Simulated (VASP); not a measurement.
The cell holds one HfC (rock salt) (110) slab, with vacuum along c, ions free to move until forces fall under 0.03 eV/Å, no reconstruction beyond this cell, dipole correction on.

```xyz
12
Lattice="3.2861 0.0000 0.0000 0.0000 4.6473 0.0000 0.0000 0.0000 24.8819" Properties=species:S:1:pos:R:3 pbc="T T T"
Hf     0.0000     0.0000     8.4848
Hf     1.6431     2.3236     9.9311
Hf     0.0000     0.0000    11.6730
Hf     1.6431     2.3236    13.2089
Hf     0.0000     0.0000    14.9508
Hf     1.6431     2.3236    16.3971
C      1.6431     0.0000     9.9061
C      0.0000     2.3236     8.4137
C      1.6431     0.0000    13.2322
C      0.0000     2.3236    11.6497
C      1.6431     0.0000    16.4682
C      0.0000     2.3236    14.9758
```

All values below come from PBE GGA, VASP's PBE PAW potentials (set 64) (plane waves; VASP). Run with 450 eV cut-off, 8×6×1 Γ-centred mesh, first-order Methfessel-Paxton smearing of 0.10 eV, potentials Hf_pv C.

Slab and bulk use different k-meshes, so the surface energy is good to a few per cent at best. Unless said otherwise, spin-orbit coupling is left out, though it shifts the bands of the heavy elements here.

```
Item                                                         Value
------------------------  ----------------------------------------
surface energy                                           3.58 J/m²
work function                                              3.52 eV
band gap (on the k-mesh)  none (metal, semimetal or under 0.01 eV)
```

The cell is a thin slab with vacuum, built from HfC (rock salt): (110) face.
